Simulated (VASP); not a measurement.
# Settings for CH₂BrF: anharmonic free energy of a molecule in internal coordinates

CH₂BrF, molecule in box, 5 atoms in the cell. PBE, thermodynamic integration from a harmonic reference in internal coordinates; PAW potentials F, C, Br, H (PBE set). VASP 6.6.1.

Wanted: anharmonic free energy within 3 meV a molecule.

Temperature (K): 300; Force field (from an earlier run): trained on the fly.

POSCAR:
```
H2CBrF
   1.00000000000000
     8.5000000000000000    0.0000000000000000    0.0000000000000000
     0.0000000000000000    8.0000000000000000    0.0000000000000000
     0.0000000000000000    0.0000000000000000    8.0000000000000000
  F               C               Br              H
     1     1     1     2
Direct
     0.6003987101232149    0.6331460628518725    0.4695716811611854
     0.5593287753593030    0.4690729716559391    0.5004281949101881
     0.3860023232741146    0.4005660807858005    0.3554604201554563
     0.6593585181585604    0.3876239281595121    0.4711465196501168
     0.5176175730848080    0.4575471965468766    0.6296556741230518
```

The series start from Coupling points: 3; Time per coupling point (ps): 10. Each series keeps the choices made before it, and each single choice may use up half of a tolerance.

## Coupling points

| Coupling points | Anharmonic free energy (meV a molecule) | Time (s) |
|---|---|---|
| 1 | 3.3 | 14 |
| 3 | 3.4 | 35 |
| 5 | 3.7 | 70 |
| 8 (reference) | 4.3 | 104 |

Chosen: 1, the loosest value from which every tighter one stays within half of the tolerance.

## Time per coupling point (ps)

| Time per coupling point (ps) | Anharmonic free energy (meV a molecule) | Time (s) |
|---|---|---|
| 1 | 6.2 | 1.8 |
| 3 | 5.2 | 4.8 |
| 10 | 3.3 | 14 |
| 40 | 5.4 | 51 |
| 150 (reference) | 3.0 | 182 |

Chosen: 150; the next looser run is off by more than half of the tolerance, so convergence isn't shown beyond this value.

## All choices together

| Input | Anharmonic free energy (meV a molecule) |
|---|---|
| chosen settings | 3.0 |
| reference settings throughout | 3.6 |

The chosen settings stay within the tolerance of the reference run, but the reference itself isn't shown to be converged in: Time per coupling point (ps).

## The input

INCAR:
```
ANDERSEN_PROB = 0.014 ; ENCUT = 400
IBRION = 0 ; ISIF = 2
ISMEAR = 0 ; ISYM = 0
LCHARG = False ; LWAVE = False
MDALGO = 1 ; ML_LMLFF = True
ML_MODE = run ; ML_OUTBLOCK = 10
NSW = 214290 ; NWRITE = 0
POTIM = 0.7 ; PREC = Normal
RANDOM_SEED = 161346 0 0 ; SIGMA = 0.05
TEBEG = 300 ; TILAMBDA = 0.5
```

KPOINTS:
```
k-points
0
Gamma
  1 1 1
```

ICONST:
```
R 1 2 3
R 2 3 3
R 2 5 3
R 2 4 3
A 3 2 1 3
A 3 2 5 3
A 3 2 4 3
A 1 2 5 3
A 1 2 4 3
A 5 2 4 3
```

Commands:
```
cat potpaw_PBE.64/F/POTCAR potpaw_PBE.64/C/POTCAR potpaw_PBE.64/Br/POTCAR potpaw_PBE.64/H/POTCAR > POTCAR
cp ../ML_FF ML_FF
cp ../HESSEMAT HESSEMAT
cp ../POSCAR.min POSCAR
mpirun -np 4 vasp_gam > vasp.out
```

Limits: ML_FF is the force field of an earlier training run on this subject; POSCAR.min is its relaxed minimum; HESSEMAT holds the Hessian at that minimum; the nuclei move classically; forces come from a force field fitted to DFT on this subject alone; the box is small, so the result also holds how the molecule's energy changes with its orientation towards its periodic images, which isn't anharmonicity.

The chosen input took VASP 6.6.1 182 s on 4 cores (Intel Xeon 6975P-C (Granite Rapids)), a shared host.
